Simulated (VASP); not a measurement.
# Au in VASP: relaxation of the atoms with PBE+D3(BJ)

Aim: the relaxation of the atoms of Au with PBE+D3(BJ).

Program: VASP 6.6.1. These are calculated values, not measurements. Logs are shortened: lines on timing, memory, paths and dates and some standing lists are left out, and cuts for length are marked.

### Step 1. The cell of the first run

The cell holds a slab with vacuum, 14 atoms: a = 4.080 Å, b = 6.451 Å, c = 25.386 Å, α = 90.00°, β = 90.00°, γ = 90.00°.

### Step 2. Relaxation of the atoms, PBE+D3(BJ)

Input file INCAR:

```
SYSTEM = Au
PREC = Accurate
ENCUT = 520
EDIFF = 1E-6
ISMEAR = -1
SIGMA = 0.1
LREAL = .FALSE.
LASPH = .TRUE.
NELM = 80
ALGO = Normal
ISIF = 2
LWAVE = .FALSE.
LCHARG = .FALSE.
LDIPOL = .TRUE.
IDIPOL = 3
DIPOL = 0.5 0.5 0.500
GGA = PE
IVDW = 12
IBRION = 2
NSW = 100
EDIFFG = -0.015
KPAR = 8
```

Input file KPOINTS:

```
Automatic mesh
0
G
  7 5 1
  0 0 0
```

Input file POSCAR:

```
Au
1.0
    4.0800000000      0.0000000000      0.0000000000
    0.0000000000      6.4510464300      0.0000000000
    0.0000000000      0.0000000000     25.3863603548
Au
14
Selective dynamics
Direct
    0.5000000000      0.9000000000      0.3348254685  F F F
    0.0000000000      0.2000000000      0.3602369349  F F F
    0.5000000000      0.5000000000      0.3856484013  F F F
    0.0000000000      0.8000000000      0.4110598677  F F F
    0.5000000000      0.1000000000      0.4364713340  T T T
    0.0000000000      0.4000000000      0.4618828004  T T T
    0.5000000000      0.7000000000      0.4872942668  T T T
    0.0000000000      0.0000000000      0.5127057332  T T T
    0.5000000000      0.3000000000      0.5381171996  T T T
    0.0000000000      0.6000000000      0.5635286660  T T T
    0.5000000000      0.9000000000      0.5889401323  T T T
    0.0000000000      0.2000000000      0.6143515987  T T T
    0.5000000000      0.5000000000      0.6397630651  T T T
    0.0000000000      0.8000000000      0.6651745315  T T T
```

Potentials or basis: VASP PAW PBE potentials, release 64 (Au).

The run is started by

```console
> cat potpaw_PBE.64/Au/POTCAR > POTCAR
> mpirun -np 8 vasp_std > vasp.out
```

OUTCAR:

```text
SYSTEM = Au
   PREC = Accurate
   ENCUT = 520
   EDIFF = 1E-6
   ISMEAR = -1
   LREAL = .FALSE.
   LASPH = .TRUE.
   NELM = 80
   ISIF = 2
   GGA = PE
   IVDW = 12
   IBRION = 2
   NSW = 100
   EDIFFG = -0.015
 IVDW          = 12

 ion  position               nearest neighbor table
   1  0.500  0.900  0.335-   5 2.88   2 2.88   2 2.88   4 2.88   4 2.88   3 2.88
   2  0.000  0.200  0.360-   5 2.88   5 2.88   6 2.88   3 2.88   3 2.88   1 2.88   1 2.88   4 2.88

   3  0.500  0.500  0.386-   6 2.88   6 2.88   7 2.88   5 2.88   4 2.88   4 2.88   2 2.88   2 2.88
                             1 2.88
   4  0.000  0.800  0.411-   7 2.88   7 2.88   8 2.88   5 2.88   5 2.88   6 2.88   3 2.88   3 2.88
                             1 2.88   1 2.88   2 2.88
   5  0.500  0.100  0.436-   2 2.88   2 2.88   1 2.88   4 2.88   4 2.88   3 2.88   6 2.88   6 2.88
                             8 2.88   8 2.88   7 2.88   9 2.88
   6  0.000  0.400  0.462-   3 2.88   3 2.88   2 2.88   4 2.88   5 2.88   5 2.88   7 2.88   7 2.88
                             9 2.88   9 2.88   8 2.88  10 2.88
   7  0.500  0.700  0.487-   4 2.88   4 2.88   3 2.88  11 2.88   8 2.88   8 2.88   6 2.88   6 2.88
                            10 2.88  10 2.88   5 2.88   9 2.88
   8  0.000  0.000  0.513-  11 2.88  11 2.88  12 2.88   4 2.88   9 2.88   7 2.88   9 2.88   7 2.88
                             5 2.88   5 2.88   6 2.88  10 2.88
   9  0.500  0.300  0.538-  12 2.88  12 2.88  13 2.88  11 2.88   8 2.88   8 2.88  10 2.88  10 2.88
                             6 2.88   6 2.88   7 2.88   5 2.88
  10  0.000  0.600  0.564-  13 2.88  13 2.88  14 2.88  11 2.88  11 2.88  12 2.88   9 2.88   9 2.88
                             7 2.88   7 2.88   8 2.88   6 2.88
  11  0.500  0.900  0.589-   8 2.88   8 2.88   7 2.88  10 2.88  10 2.88   9 2.88  12 2.88  12 2.88
                            14 2.88  14 2.88  13 2.88
  12  0.000  0.200  0.614-   9 2.88   9 2.88   8 2.88  10 2.88  11 2.88  11 2.88  13 2.88  13 2.88
                            14 2.88
  13  0.500  0.500  0.640-  10 2.88  10 2.88   9 2.88  14 2.88  12 2.88  12 2.88  14 2.88  11 2.88

  14  0.000  0.800  0.665-  10 2.88  13 2.88  13 2.88  11 2.88  11 2.88  12 2.88

  LATTYP: Found a simple orthorhombic cell.
 ALAT       =     4.0800000000
 B/A-ratio  =     1.5811388309
 C/A-ratio  =     6.2221471458

  Lattice vectors:

 A1 = (   4.0800000000,   0.0000000000,   0.0000000000)
 A2 = (   0.0000000000,   6.4510464300,   0.0000000000)
 A3 = (   0.0000000000,   0.0000000000,  25.3863603548)

Analysis of symmetry for initial positions (statically):
=====================================================================
 Subroutine PRICEL returns:
 Original cell was already a primitive cell.

 Routine SETGRP: Setting up the symmetry group for a
 simple orthorhombic supercell.

 Subroutine GETGRP returns: Found  4 space group operations
 (whereof  2 operations were pure point group operations)
 out of a pool of  8 trial point group operations.

The static configuration has the point symmetry C_1h.
 The point group associated with its full space group is C_2h.

Analysis of symmetry for dynamics (positions and initial velocities):
=====================================================================
 Subroutine PRICEL returns:
 Original cell was already a primitive cell.

 Routine SETGRP: Setting up the symmetry group for a
 simple orthorhombic supercell.

 Subroutine GETGRP returns: Found  4 space group operations
 (whereof  2 operations were pure point group operations)
 out of a pool of  8 trial point group operations.

The dynamic configuration has the point symmetry C_1h.
 The point group associated with its full space group is C_2h.

Analysis of constrained symmetry for selective dynamics:
=====================================================================
 Subroutine PRICEL returns:
 Original cell was already a primitive cell.

 Routine SETGRP: Setting up the symmetry group for a
 simple orthorhombic supercell.

 Subroutine GETGRP returns: Found  2 space group operations
 (whereof  2 operations were pure point group operations)
 out of a pool of  8 trial point group operations.

The constrained configuration has the point symmetry C_1h.

 Subroutine INISYM returns: Found  2 space group operations
[... 98 lines left out ...]
 SYSTEM =  Au
   PREC   = accura    normal or accurate (medium, high low for compatibility)
   ISTART =      0    job   : 0-new  1-cont  2-samecut
   ICHARG =      2    charge: 1-file 2-atom 10-const
   ISPIN  =      1    spin polarized calculation?
   LNONCOLLINEAR =      F non collinear calculations
   LSORBIT =      F    spin-orbit coupling
   LASPH  =      T    aspherical Exc in radial PAW
   ENCUT  =  520.0 eV  38.22 Ry    6.18 a.u.   7.59 11.99 47.20*2*pi/ulx,y,z
   NELM   =     80;   NELMIN=  2; NELMDL= -5     # of ELM steps
   EDIFF  = 0.1E-05   stopping-criterion for ELM
   LREAL  =      F    real-space projection
   EDIFFG = -.1E-01   stopping-criterion for IOM
   NSW    =    100    number of steps for IOM
   IBRION =      2    ionic relax: 0-MD 1-quasi-New 2-CG
   NFREE  =      1    steps in history (QN), initial steepest desc. (CG)
   ISIF   =      2    stress and relaxation
   ISYM   =      2    0-nonsym 1-usesym 2-fastsym
   POTIM  = 0.5000    time-step for ionic-motion
   TEBEG  =    0.0;   TEEND  =   0.0 temperature during run
   PSTRESS=    0.0 pullay stress
   NELECT =     154.0000    total number of electrons
   NUPDOWN=      -1.0000    fix difference up-down
   EMIN   =  10.00;   EMAX   =-10.00  energy-range for DOS
   EFERMI =   0.00;   METHOD = LEGACY
   ISMEAR =    -1;   SIGMA  =   0.10  broadening in eV -4-tet -1-fermi 0-gaus
   EFERMI_NEDOS =   21; number of points for ismear=-14 and -15
   IALGO  =     38    algorithm
   IMIX   =      4    mixing-type and parameters
     AMIX     =   0.40;   BMIX     =  1.00
     AMIX_MAG =   1.60;   BMIX_MAG =  1.00
  volume/ion in A,a.u.               =      47.73       322.08
  Fermi-wavevector in a.u.,A,eV,Ry     =   1.003733  1.896780 13.707593  1.007480
  Thomas-Fermi vector in A             =   2.136304
   LORBIT       =      0    0 simple, 1 ext, 2 COOP (PROOUT), +10 PAW based schemes
   GGA     = PE    functional components
   LHFCALC =     F    Hartree Fock is set to
   AEXX    =    0.0000 exact exchange contribution
   IVDW    =    12    specifies the selected vdW correction
   LEPSILON=     F    determine dielectric tensor
   LRPA    =     F    only Hartree local field effects (RPA)
 conjugate gradient relaxation of ions
 non-spin polarized calculation
  energy-cutoff  :      520.00
  volume of cell :      668.18
 maximum number of plane-waves:     18052
   NGX = 15   NGY = 23   NGZ = 95

--------------------------------------- Ionic step        1  -------------------------------------------

 number of electron     153.9999975 magnetization

 Free energy of the ion-electron system (eV)
  ---------------------------------------------------
  ext. energy  EPLUGINS =         0.00000000
  ---------------------------------------------------
  free energy    TOTEN  =       -41.85203673 eV

  energy without entropy =      -41.70843461  energy(sigma->0) =      -41.78023567

------------------------ aborting loop because EDIFF is reached ----------------------------------------

 Edisp (eV)   -6.85513

 E8    (eV) :    -3.1917
[... 89 lines left out ...]
  FREE ENERGIE OF THE ION-ELECTRON SYSTEM (eV)
  ---------------------------------------------------
  free  energy   TOTEN  =       -48.7464067278 eV

  energy  without entropy=      -48.6025608430  energy(sigma->0) =      -48.67448379

 dipolmoment           0.000000      0.000000     -0.013428 electrons x Angstroem

--------------------------------------- Ionic step        3  -------------------------------------------

 number of electron     153.9999974 magnetization

------------------------ aborting loop because EDIFF is reached ----------------------------------------
[... 41 lines left out ...]
  FREE ENERGIE OF THE ION-ELECTRON SYSTEM (eV)
  ---------------------------------------------------
  free  energy   TOTEN  =       -48.7999884066 eV

  energy  without entropy=      -48.6557122429  energy(sigma->0) =      -48.72785032

[... ionic steps 4 to 16 ...]

--------------------------------------- Ionic step       17  -------------------------------------------

 number of electron     153.9999986 magnetization

------------------------ aborting loop because EDIFF is reached ----------------------------------------

 vacuum level on the upper side and lower side of the slab       (xc-potential included)         0.008        -0.043

 Edisp (eV)   -6.77113

 E8    (eV) :    -3.1500

  FORCE on cell =-STRESS in cart. coord.  units (eV):
  Direction    XX          YY          ZZ          XY          YZ          ZX
  --------------------------------------------------------------------------------------
  -------------------------------------------------------------------------------------
  Total      -7.77841    -6.62249    -1.28906     0.00000    -0.08651     0.00000
  in kB     -18.65136   -15.87965    -3.09096     0.00000    -0.20745     0.00000
  external pressure =      -12.54 kB  Pullay stress =        0.00 kB
[... 87 lines left out ...]
--------------------------------------- Ionic step       19  -------------------------------------------

 number of electron     153.9999986 magnetization

 dipolmoment           0.000000      0.000000      0.007050 electrons x Angstroem

 Free energy of the ion-electron system (eV)
  ---------------------------------------------------
  ext. energy  EPLUGINS =         0.00000000
  ---------------------------------------------------
  free energy    TOTEN  =       -42.08365124 eV

  energy without entropy =      -41.94302641  energy(sigma->0) =      -42.01333882

 E-fermi :   0.0827     XC(G=0):  -5.3163

 val. band max:        0.0190561247   @ k =   0.2857   0.2000   0.0000
 cond. band min:       0.0856513992   @ k =   0.4286   0.4000   0.0000
 fundamental gap:      0.0665952745
 Fermi energy:         0.0826983084

 k-point     1 :       0.0000    0.0000    0.0000
  band No.  band energies     occupation
      1      -8.9819      2.00000
      2      -7.6565      2.00000
      3      -6.4340      2.00000
      4      -6.3663      2.00000
      5      -6.2365      2.00000
      6      -6.1486      2.00000
[... 1093 lines left out ...]
     88       4.7394      0.00000
     89       5.1946      0.00000
 [bands above 89 left out]

------------------------ aborting loop because EDIFF is reached ----------------------------------------

 vacuum level on the upper side and lower side of the slab       (xc-potential included)        -0.009        -0.058

 Edisp (eV)   -6.77107

 E8    (eV) :    -3.1499

  FORCE on cell =-STRESS in cart. coord.  units (eV):
  Direction    XX          YY          ZZ          XY          YZ          ZX
  --------------------------------------------------------------------------------------
  -------------------------------------------------------------------------------------
  Total      -7.80344    -6.63655    -1.31211     0.00000    -0.10366     0.00000
  in kB     -18.71138   -15.91338    -3.14624     0.00000    -0.24857     0.00000
  external pressure =      -12.59 kB  Pullay stress =        0.00 kB
[... 29 lines left out ...]
  FREE ENERGIE OF THE ION-ELECTRON SYSTEM (eV)
  ---------------------------------------------------
  free  energy   TOTEN  =       -48.8547262112 eV

  energy  without entropy=      -48.7141013900  energy(sigma->0) =      -48.78441380

 reached required accuracy - stopping structural energy minimisation

 vacuum level on the upper side and lower side of the slab         5.080         5.031
```

Wall time 44 min (8 MPI ranks of Intel Xeon Platinum 8488C (Sapphire Rapids), shared host); peak memory 0.96 GiB.

Results:

```
Free energy                : -48.8547 eV
Energy gained by relaxing  : 10.5 meV/atom
Ionic steps                : 19
Band gap on the k mesh     : zero (bands 77 and 78 overlap by 0.63 eV)
Dispersion energy per atom : -0.484 eV
```

Step by step:
| step | energy change (eV) | largest force on free atoms (eV/Å) | pressure (GPa) |
| --- | --- | --- | --- |
| 1 | 0.0000 | 0.6209 | -0.62 |
| 2 | -0.0392 | 0.4541 | -0.65 |
| 3 | -0.0928 | 0.2934 | -0.67 |
| 4 | -0.1163 | 0.2020 | -0.73 |
| 5 | -0.1260 | 0.1531 | -0.78 |
| 6 | -0.1334 | 0.1154 | -0.82 |
| 7 | -0.1361 | 0.1358 | -0.85 |
| 8 | -0.1407 | 0.0887 | -0.93 |
| 9 | -0.1422 | 0.1041 | -0.99 |
| 10 | -0.1444 | 0.0506 | -1.06 |
| 11 | -0.1446 | 0.0809 | -1.08 |
| 12 | -0.1461 | 0.0508 | -1.15 |
| 13 | -0.1464 | 0.0509 | -1.19 |
| 14 | -0.1472 | 0.0252 | -1.23 |
| 15 | -0.1472 | 0.0258 | -1.24 |
| 16 | -0.1474 | 0.0152 | -1.25 |
| 17 | -0.1474 | 0.0260 | -1.25 |
| 18 | -0.1475 | 0.0214 | -1.25 |
| 19 | -0.1476 | 0.0114 | -1.26 |

Final structure:
```
Au
1.0
     4.08000    0.00000    0.00000
     0.00000    6.45105    0.00000
     0.00000    0.00000   25.38636
Au
14
Direct
  0.50000 0.90000 0.33483
  0.00000 0.20000 0.36024
  0.50000 0.50000 0.38565
  0.00000 0.80000 0.41106
  0.50000 0.10386 0.43799
  0.00000 0.40509 0.46338
  0.50000 0.70832 0.49053
  0.00000 0.00273 0.51651
  0.50000 0.30046 0.54106
  0.00000 0.59770 0.56525
  0.50000 0.92063 0.59647
  0.00000 0.20929 0.62493
  0.50000 0.49964 0.64405
  0.00000 0.79166 0.66400
```

Caveat: spin-orbit coupling is left out, which moves the levels of the heavy elements.

The gap in the log of VASP goes by the Fermi energy; the results here count the filled bands.